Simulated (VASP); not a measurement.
# La2O3: exact exchange and RPA correlation, part 5 of 6

Aim: total energies of La2O3 from exact exchange and RPA correlation, beside cheaper functionals. The scan starts from a database cell, scaled to the smallest volume of the series. The cell has space group P-3m1, a computed entry that need not be the common form of this compound. Left out of this account: 4 further runs (empty bands, self-consistent run and share of exact exchange: the chain at volume ratio 1.06 didn't finish; RPA: ended at its time limit). The start is a computed cell from the Materials Project.

VASP 6.6.1, plane waves and PAW; the level of theory is named at each step.

So far. Step 18 (Empty bands, volume ratio 0.99): WAVECAR now holds 1288 bands for 40 electrons. Step 19 (RPA correlation, volume ratio 0.99): Extrapolated by the program to an infinite response cutoff, the correlation energy is -12.220 eV an atom, +13 meV against the point before. With exact exchange the total is -27.1341 eV an atom.

## (20) Comparison: r2SCAN, volume ratio 0.99

This step: r2SCAN; plane waves and PAW (La_GW, O_GW) (VASP 6.6.1).

The comparison at this point.

Contents of INCAR:

```
SYSTEM = La2O3
PREC = Accurate
ENCUT = 560
EDIFF = 1E-06
NELM = 100
ISMEAR = 0
SIGMA = 0.05
LREAL = .FALSE.
ALGO = Normal
METAGGA = R2SCAN
LASPH = .TRUE.
NBANDS = 26
LWAVE = .FALSE.
LCHARG = .FALSE.
KPAR = 4
```

Contents of POSCAR:

```
La2O3
1.0
    3.9176313655      0.0000000000      0.0000000000
   -1.9588156827      3.3927682852      0.0000000000
    0.0000000000      0.0000000000      6.0915120512
La O
2 3
Direct
    0.6666666700      0.3333333300      0.7537643200
    0.3333333300      0.6666666700      0.2462356800
    0.6666666700      0.3333333300      0.3541093500
    0.3333333300      0.6666666700      0.6458906500
    0.0000000000      0.0000000000      0.0000000000
```

Contents of KPOINTS:

```
Automatic mesh
0
Gamma
4 4 3
0 0 0
```

PAW data sets: La_GW and O_GW (PBE family, release 64).

Command:

```
$ mpirun -np 4 vasp_std
```

The program printed:

```text
[... set-up lines as in an earlier step ...]
 entering main loop
       N       E                     dE             d eps       ncg     rms          rms(c)
DAV:   1     0.447767247464E+03    0.44777E+03   -0.14959E+04   660   0.489E+03
DAV:   2     0.414122648669E+02   -0.40635E+03   -0.39683E+03   790   0.716E+02
DAV:   3    -0.743035456750E+02   -0.11572E+03   -0.10775E+03   910   0.520E+02
DAV:   4    -0.110675366505E+03   -0.36372E+02   -0.31342E+02   900   0.176E+02
[...]
DAV:  38    -0.955968508873E+02    0.51525E-05   -0.22087E-05   744   0.634E-02    0.120E-02
DAV:  39    -0.955968488619E+02    0.20254E-05   -0.13706E-05   752   0.474E-02    0.107E-02
DAV:  40    -0.955968493070E+02   -0.44506E-06   -0.15492E-06   488   0.217E-02
   1 F= -.95596849E+02 E0= -.95596849E+02  d E =-.459133E-11
```

It took 2.3 min on 4 MPI ranks of AMD EPYC 7R43, shared host; peak memory 0.83 GiB; 9.1 min of CPU time.

From OUTCAR (step 20):

```text
  Total        0.8757799      0.8757799      0.7456550      0.0000000     -0.0000000      0.0000000
  in kB       17.3301653     17.3301653     14.7552190      0.0000000     -0.0000000      0.0000000
  external PRESSURE =      16.4718498 kB  Pullay stress =       0.0000000 kB

 POSITION                                       TOTAL-FORCE (eV/Angst)
 -----------------------------------------------------------------------------------
      1.95882      1.13092      4.59156        -0.000000     -0.000000      0.099199
     -0.00000      2.26185      1.49995         0.000000      0.000000     -0.099199
      1.95882      1.13092      2.15706         0.000000      0.000000      0.003877
     -0.00000      2.26185      3.93445        -0.000000     -0.000000     -0.003877
      0.00000      0.00000      0.00000         0.000000      0.000000      0.000000
 -----------------------------------------------------------------------------------
    total drift:                               -0.000000      0.000000     -0.000000

  FREE ENERGIE OF THE ION-ELECTRON SYSTEM (eV)
  ---------------------------------------------------
  free  energy   TOTEN  =       -95.5968493070 eV

  energy  without entropy=      -95.5968493070  energy(sigma->0) =      -95.59684931

[... 2 parts as in an earlier step ...]

[... 1 further part left out ...]
[key lines of the parts left out:]
E-fermi :   6.5937
```

Its energy is -19.1194 eV an atom, on a zero of its own.

## (21) Orbitals for comparison: HSE06, volume ratio 0.99

This step: LDA; plane waves and PAW (La_GW, O_GW) (VASP 6.6.1).

Starting orbitals, as before.

Contents of INCAR:

```
SYSTEM = La2O3
PREC = Accurate
ENCUT = 560
EDIFF = 1E-05
NELM = 100
ISMEAR = 0
SIGMA = 0.05
LREAL = .FALSE.
ALGO = Normal
GGA = CA
NBANDS = 26
LASPH = .TRUE.
LORBIT = 11
LWAVE = .TRUE.
LCHARG = .FALSE.
KPAR = 4
```

POSCAR is that of step 20.

KPOINTS is that of step 20.

Command:

```
$ mpirun -np 4 vasp_std
```

The program printed:

```text
[... set-up lines as in an earlier step ...]
 entering main loop
       N       E                     dE             d eps       ncg     rms          rms(c)
[... 15 cycles as in an earlier step ...]
DAV:  16    -0.456765405180E+02    0.12160E-04   -0.28609E-04   768   0.162E-01    0.724E-01
DAV:  17    -0.456765036379E+02    0.36880E-04   -0.43680E-04   720   0.287E-01    0.319E-01
DAV:  18    -0.456765062940E+02   -0.26561E-05   -0.48006E-05   624   0.129E-01
   1 F= -.45676506E+02 E0= -.45676506E+02  d E =-.380828E-12
 writing wavefunctions
```

Wall time 16 s (4 MPI ranks); peak memory 0.57 GiB.

From OUTCAR (step 21):

```text
  Total       -2.5807773     -2.5807773     -2.4588503     -0.0000000     -0.0000000     -0.0000000
  in kB      -51.0691031    -51.0691031    -48.6563794     -0.0000000     -0.0000000     -0.0000000
  external PRESSURE =     -50.2648619 kB  Pullay stress =       0.0000000 kB

 POSITION                                       TOTAL-FORCE (eV/Angst)
 -----------------------------------------------------------------------------------
      1.95882      1.13092      4.59156         0.000000      0.000000     -0.091394
     -0.00000      2.26185      1.49995        -0.000000      0.000000      0.091394
      1.95882      1.13092      2.15706        -0.000000      0.000000      0.031286
     -0.00000      2.26185      3.93445         0.000000     -0.000000     -0.031286
      0.00000      0.00000      0.00000        -0.000000      0.000000      0.000000
 -----------------------------------------------------------------------------------
    total drift:                               -0.000000      0.000000     -0.000000

  FREE ENERGIE OF THE ION-ELECTRON SYSTEM (eV)
  ---------------------------------------------------
  free  energy   TOTEN  =       -45.6765062940 eV

  energy  without entropy=      -45.6765062940  energy(sigma->0) =      -45.67650629

[... 2 parts as in an earlier step ...]

[... 1 further part left out ...]
[key lines of the parts left out:]
E-fermi :   6.5021
```

The run ends at a pressure of -5.03 GPa, with forces up to 0.091 eV/Å.

## (22) Comparison: HSE06, volume ratio 0.99

This step: HSE06; plane waves and PAW (La_GW, O_GW) (VASP 6.6.1).

The comparison at this point.

Contents of INCAR:

```
SYSTEM = La2O3
PREC = Accurate
ENCUT = 560
EDIFF = 1E-06
NELM = 100
ISMEAR = 0
SIGMA = 0.05
LREAL = .FALSE.
ALGO = Normal
LHFCALC = .TRUE.
AEXX = 0.25
GGA = PE
HFSCREEN = 0.2
LASPH = .TRUE.
NBANDS = 26
PRECFOCK = Fast
LWAVE = .FALSE.
LCHARG = .FALSE.
KPAR = 4
```

POSCAR is that of step 21.

KPOINTS is that of step 21.

The WAVECAR or CHGCAR of an earlier step is read.

Command:

```
$ mpirun -np 4 vasp_std
```

The program printed:

```text
[... set-up lines as in an earlier step ...]
 entering main loop
       N       E                     dE             d eps       ncg     rms          rms(c)
DAV:   1    -0.495367675597E+02   -0.49537E+02   -0.51528E+00   918   0.644E+01    0.468E+00
DAV:   2    -0.494735204344E+02    0.63247E-01   -0.37373E-01   856   0.104E+01    0.341E+00
DAV:   3    -0.494563355477E+02    0.17185E-01   -0.26968E-01   928   0.714E+00    0.124E+00
DAV:   4    -0.494594602327E+02   -0.31247E-02   -0.23349E-02   872   0.170E+00    0.150E+00
DAV:   5    -0.494577279290E+02    0.17323E-02   -0.61258E-03   856   0.128E+00    0.915E-01
DAV:   6    -0.494577871056E+02   -0.59177E-04   -0.13330E-03   872   0.452E-01    0.411E-01
DAV:   7    -0.494576926417E+02    0.94464E-04   -0.18120E-04   928   0.263E-01    0.207E-01
DAV:   8    -0.494576883565E+02    0.42852E-05   -0.11581E-04   864   0.111E-01    0.155E-01
DAV:   9    -0.494576892406E+02   -0.88403E-06   -0.62922E-06   592   0.501E-02
   1 F= -.49457689E+02 E0= -.49457689E+02  d E =-.121691E-14
```

It took 6.7 min on 4 MPI ranks; peak memory 1.1 GiB; 26 min of CPU time.

OUTCAR, selected parts (step 22):

```text
 POSITION                                       TOTAL-FORCE (eV/Angst)
 -----------------------------------------------------------------------------------
      1.95882      1.13092      4.59156        -0.000000     -0.000000     -0.091574
     -0.00000      2.26185      1.49995         0.000000      0.000000      0.091574
      1.95882      1.13092      2.15706        -0.000000      0.000000     -0.023174
     -0.00000      2.26185      3.93445         0.000000     -0.000000      0.023174
      0.00000      0.00000      0.00000         0.000000      0.000000      0.000000
 -----------------------------------------------------------------------------------
    total drift:                                0.000009      0.000001      0.000046

  FREE ENERGIE OF THE ION-ELECTRON SYSTEM (eV)
  ---------------------------------------------------
  free  energy   TOTEN  =       -49.4576892406 eV

  energy  without entropy=      -49.4576892406  energy(sigma->0) =      -49.45768924

[... 2 parts as in an earlier step ...]

[... 1 further part left out ...]
[key lines of the parts left out:]
E-fermi :   5.9228
```

Its energy is -9.8915 eV an atom, on a zero of its own.

## (23) Orbitals, volume ratio 1.02

This step: LDA; plane waves and PAW (La_GW, O_GW) (VASP 6.6.1).

The same chain follows at a volume ratio of 1.02.

Contents of INCAR:

```
SYSTEM = La2O3
PREC = Accurate
ENCUT = 560
EDIFF = 1E-08
NELM = 100
ISMEAR = 0
SIGMA = 0.05
LREAL = .FALSE.
ALGO = Normal
GGA = CA
NBANDS = 26
LASPH = .TRUE.
LORBIT = 11
LWAVE = .TRUE.
LCHARG = .FALSE.
KPAR = 4
```

Edit POSCAR of step 22 so:

```diff
@@ -2,5 +2,5 @@
 1.0
-    3.9176313655      0.0000000000      0.0000000000
-   -1.9588156827      3.3927682852      0.0000000000
-    0.0000000000      0.0000000000      6.0915120512
+    3.9568102782      0.0000000000      0.0000000000
+   -1.9784051391      3.4266982189      0.0000000000
+    0.0000000000      0.0000000000      6.1524312130
 La O
```

KPOINTS is that of step 22.

Command:

```
$ mpirun -np 4 vasp_std
```

The program printed:

```text
[... set-up lines as in an earlier step ...]
 entering main loop
       N       E                     dE             d eps       ncg     rms          rms(c)
DAV:   1     0.535669044988E+03    0.53567E+03   -0.14356E+04   620   0.503E+03
DAV:   2     0.109422417199E+03   -0.42625E+03   -0.41416E+03   780   0.671E+02
DAV:   3    -0.117737939942E+02   -0.12120E+03   -0.11494E+03   912   0.513E+02
DAV:   4    -0.468237253856E+02   -0.35050E+02   -0.30849E+02   900   0.176E+02
[...]
DAV:  23    -0.455719624239E+02    0.27727E-07   -0.14009E-07   808   0.465E-03    0.466E-03
DAV:  24    -0.455719624116E+02    0.12218E-07   -0.63817E-08   592   0.277E-03    0.234E-03
DAV:  25    -0.455719624099E+02    0.17108E-08   -0.48456E-08   528   0.380E-03
   1 F= -.45571962E+02 E0= -.45571962E+02  d E =-.118608E-10
 writing wavefunctions
```

Elapsed: 21 s, on 4 MPI ranks; peak memory 0.63 GiB; 82 s of CPU time.

Parts of OUTCAR (step 23):

```text
  Total       -4.7272114     -4.7272114     -4.1145608      0.0000000      0.0000000      0.0000000
  in kB      -90.7920358    -90.7920358    -79.0253112      0.0000000      0.0000000      0.0000000
  external PRESSURE =     -86.8697943 kB  Pullay stress =       0.0000000 kB

 POSITION                                       TOTAL-FORCE (eV/Angst)
 -----------------------------------------------------------------------------------
      1.97841      1.14223      4.63748         0.000000      0.000000     -0.308718
     -0.00000      2.28447      1.51495        -0.000000      0.000000      0.308718
      1.97841      1.14223      2.17863         0.000000      0.000000     -0.004261
     -0.00000      2.28447      3.97380         0.000000      0.000000      0.004261
      0.00000      0.00000      0.00000         0.000000      0.000000      0.000000
 -----------------------------------------------------------------------------------
    total drift:                                0.000000      0.000000      0.000000

  FREE ENERGIE OF THE ION-ELECTRON SYSTEM (eV)
  ---------------------------------------------------
  free  energy   TOTEN  =       -45.5719624099 eV

  energy  without entropy=      -45.5719624099  energy(sigma->0) =      -45.57196241

[... 1 part as in an earlier step ...]

[... 2 further parts left out ...]
[key lines of the parts left out:]
E-fermi :   6.1572
```

The run ends at a pressure of -8.69 GPa, with forces up to 0.31 eV/Å.

## (24) Exact exchange, volume ratio 1.02

This step: Hartree-Fock energy on LDA orbitals; plane waves and PAW (La_GW, O_GW) (VASP 6.6.1).

Exact exchange at this point.

Contents of INCAR:

```
SYSTEM = La2O3
PREC = Accurate
ENCUT = 560
ISMEAR = 0
SIGMA = 0.05
LREAL = .FALSE.
GGA = CA
NBANDS = 26
LASPH = .TRUE.
ALGO = Eigenval
NELM = 1
LHFCALC = .TRUE.
AEXX = 1
ALDAC = 0
AGGAC = 0
PRECFOCK = Normal
LWAVE = .FALSE.
LCHARG = .FALSE.
```

POSCAR is that of step 23.

KPOINTS is that of step 23.

The run starts from files that an earlier step left in the folder.

Command:

```
$ mpirun -np 4 vasp_std
```

The program printed:

```text
[... set-up lines as in an earlier step ...]
 entering main loop
       N       E                     dE             d eps       ncg     rms          rms(c)
EIG:   1    -0.746359699374E+02   -0.74636E+02    0.00000E+00     0   0.000E+00
   1 F= -.74635970E+02 E0= -.74635970E+02  d E =-.113213E-22
```

It took 2.2 min on 4 MPI ranks; peak memory 0.53 GiB; 8.6 min of CPU time.

From OUTCAR (step 24):

```text
 POSITION                                       TOTAL-FORCE (eV/Angst)
 -----------------------------------------------------------------------------------
      1.97841      1.14223      4.63748         0.000000      0.000000     -1.524701
     -0.00000      2.28447      1.51495         0.000000      0.000000      1.524701
      1.97841      1.14223      2.17863        -0.000000      0.000000     -0.008066
     -0.00000      2.28447      3.97380         0.000000     -0.000000      0.008066
      0.00000      0.00000      0.00000        -0.000000      0.000000     -0.000000
 -----------------------------------------------------------------------------------
    total drift:                                0.000000     -0.000000     -0.000004

  FREE ENERGIE OF THE ION-ELECTRON SYSTEM (eV)
  ---------------------------------------------------
  free  energy   TOTEN  =       -74.6359699374 eV

  energy  without entropy=      -74.6359699374  energy(sigma->0) =      -74.63596994

[... 2 parts as in an earlier step ...]

[... 1 further part left out ...]
[key lines of the parts left out:]
E-fermi :   6.2783
```

The Hartree-Fock energy on these orbitals is -14.9272 eV an atom.

## (25) Empty bands, volume ratio 1.02

This step: LDA; plane waves and PAW (La_GW, O_GW) (VASP 6.6.1).

The empty bands are made again, for the run that follows.

Contents of INCAR:

```
SYSTEM = La2O3
PREC = Accurate
ENCUT = 560
ISMEAR = 0
SIGMA = 0.05
LREAL = .FALSE.
GGA = CA
NBANDS = 1328
LASPH = .TRUE.
ALGO = Exact
NELM = 1
LWAVE = .TRUE.
LCHARG = .FALSE.
LOPTICS = .TRUE.
NEDOS = 1000
CSHIFT = 0.1
```

POSCAR is that of step 24.

KPOINTS is that of step 24.

Command:

```
$ mpirun -np 4 vasp_std
```

The program printed:

```text
[banner, memory and clock lines left out]
running    4 mpi-ranks, on    1 nodes
[...]
[... a notice as in an earlier step ...]

 LDA part: xc-table for (Slater(with rela. corr.)+CA(PZ))
 , standard interpolation
 found WAVECAR, reading the header
  number of bands has changed, file:    26 present:  1328
  trying to continue reading WAVECAR, but it might fail
 POSCAR, INCAR and KPOINTS ok, starting setup
[...]
reading WAVECAR
 random initialization beyond band           26
 the WAVECAR file was read successfully
 initial charge from wavefunction
 entering main loop
       N       E                     dE             d eps       ncg     rms          rms(c)
DIA:   1    -0.455719624156E+02   -0.45572E+02    0.00000E+00     0   0.000E+00
   1 F= -.45571962E+02 E0= -.45571962E+02  d E =-.976718E-32
 writing wavefunctions
 optical routines
 imaginary and real dielectric function
 recalculating local potential from charge density
 direction            1
 direction            2
 direction            3
```

Wall time 2.6 min (4 MPI ranks); peak memory 2.2 GiB.

Parts of OUTCAR (step 25):

```text
  Total       -4.7294319     -4.7294319     -4.1168305      0.0000000      0.0000000      0.0000000
  in kB      -90.8346828    -90.8346828    -79.0689037      0.0000000      0.0000000      0.0000000
  external PRESSURE =     -86.9127564 kB  Pullay stress =       0.0000000 kB

 POSITION                                       TOTAL-FORCE (eV/Angst)
 -----------------------------------------------------------------------------------
      1.97841      1.14223      4.63748        -0.000000      0.000000     -0.308436
     -0.00000      2.28447      1.51495         0.000000     -0.000000      0.308436
      1.97841      1.14223      2.17863         0.000000      0.000000     -0.004269
     -0.00000      2.28447      3.97380        -0.000000      0.000000      0.004269
      0.00000      0.00000      0.00000         0.000000      0.000000     -0.000000
 -----------------------------------------------------------------------------------
    total drift:                                0.000000      0.000000      0.000000

  FREE ENERGIE OF THE ION-ELECTRON SYSTEM (eV)
  ---------------------------------------------------
  free  energy   TOTEN  =       -45.5719624156 eV

  energy  without entropy=      -45.5719624156  energy(sigma->0) =      -45.57196242

[... 1 part as in an earlier step ...]

[... 2 further parts left out ...]
[key lines of the parts left out:]
E-fermi :   6.3470
```

WAVECAR now holds 1328 bands for 40 electrons.

## (26) RPA correlation, volume ratio 1.02

This step: RPA correlation on LDA orbitals; plane waves and PAW (La_GW, O_GW) (VASP 6.6.1).

RPA correlation at this point.

Contents of INCAR:

```
SYSTEM = La2O3
PREC = Accurate
ENCUT = 560
ISMEAR = 0
SIGMA = 0.05
LREAL = .FALSE.
GGA = CA
NBANDS = 1328
LASPH = .TRUE.
ALGO = ACFDT
ENCUTGW = 160
NOMEGA = 12
PRECFOCK = Fast
LWAVE = .FALSE.
LCHARG = .FALSE.
```

POSCAR is that of step 25.

KPOINTS is that of step 25.

Command:

```
$ mpirun -np 4 vasp_std
```

The program printed:

```text
[banner, memory and clock lines left out]
running    4 mpi-ranks, on    1 nodes
[...]
[... a notice as in an earlier step ...]

 LDA part: xc-table for (Slater(with rela. corr.)+CA(PZ))
 , standard interpolation
 found WAVECAR, reading the header
 POSCAR, INCAR and KPOINTS ok, starting setup
[...]
reading WAVECAR
 the WAVECAR file was read successfully
 initial charge from wavefunction
 available memory per node:    172.74 GB, setting MAXMEM to    176880

 The Fermi energy was updated, please check that it is located mid-gap
 values below the HOMO (VB) or above the LUMO (CB) will cause erroneous energies
 E-fermi :   7.8294

 the WAVEDER file was read successfully
 set NWRITE>2 for more details about minimax calculation
 number of imaginary grid points requested:      12
 number of distinct grids requested:  1
 quadrature errors minimized for energies in [ 0.379E+01, 0.379E+03 ]
 bosonic grid (T=0, re) determined with error: 0.2371E-08
 bosonic grid (re): 0.2371E-08
[...]
NQ=   3    0.5000    0.0000    0.0000,
|.........|.........|.........|.........
 performed      45204000 updates of chi_q(r,r)
 total number of BLAS operations      52793.29 Gflops
NQ=   4    0.2500    0.2500    0.0000,
|.........|.........|.........|.........
 performed      60272000 updates of chi_q(r,r)
 total number of BLAS operations      70940.66 Gflops
NQ=   5    0.0000    0.0000    0.3333,
|.........|.........|.........|.........
 performed      75340000 updates of chi_q(r,r)
 total number of BLAS operations      86650.24 Gflops
NQ=   6    0.2500    0.0000    0.3333,
|.........|.........|.........|.........
 performed      90408000 updates of chi_q(r,r)
 total number of BLAS operations     104240.69 Gflops
NQ=   7    0.0000    0.2500    0.3333,
|.........|.........|.........|.........
 performed     105476000 updates of chi_q(r,r)
 total number of BLAS operations     121831.14 Gflops
NQ=   8    0.5000    0.0000    0.3333,
|.........|.........|.........|.........
 performed     120544000 updates of chi_q(r,r)
 total number of BLAS operations     140166.07 Gflops
NQ=   9    0.2500    0.2500    0.3333,
|.........|.........|.........|.........
 performed     135612000 updates of chi_q(r,r)
 total number of BLAS operations     158126.84 Gflops
 entering main loop
```

It took 35 min on 4 MPI ranks; peak memory 3.7 GiB; 2.3 h of CPU time.

From OUTCAR (step 26):

```text
      cutoff energy     smooth cutoff   RPA   correlation   Hartree contr. to MP2
---------------------------------------------------------------------------------
            160.000           128.000      -52.3791110374      -86.7617281989
            152.381           121.905      -51.6208232655      -85.7032634353
            145.125           116.100      -50.8324919965      -84.5879765557
            138.214           110.571      -50.0130181675      -83.4134616983
            131.632           105.306      -49.1717769894      -82.1909186810
            125.364           100.291      -48.3075096787      -80.9165944333
            119.394            95.516      -47.4107726995      -79.5758705638
            113.709            90.967      -46.5017889185      -78.1956402702
  linear regression

[... 2 parts as in an earlier step ...]

[... 2 further parts left out ...]
[key lines of the parts left out:]
E-fermi :   7.8294
```

Extrapolated by the program to an infinite response cutoff, the correlation energy is -12.209 eV an atom, +11 meV against the point before. With exact exchange the total is -27.1363 eV an atom.

[end of part 5 of 6]

[Lines on the potential files, build, host, timing and source positions are cut from VASP's logs without a mark.]

[Logs are printed without paths, hosts, clocks, repeated set-up lines and the standing remarks that a program may print on its own settings, such as how far it seeks lower states.]

[Hosts, paths, dates, database ids (printed as entryN), source tags and the programs' standing remarks are cut or masked in the printed files.]

[Pressures printed for these runs are not shown converged in the cutoff: they can be off by several GPa and have the wrong sign.]
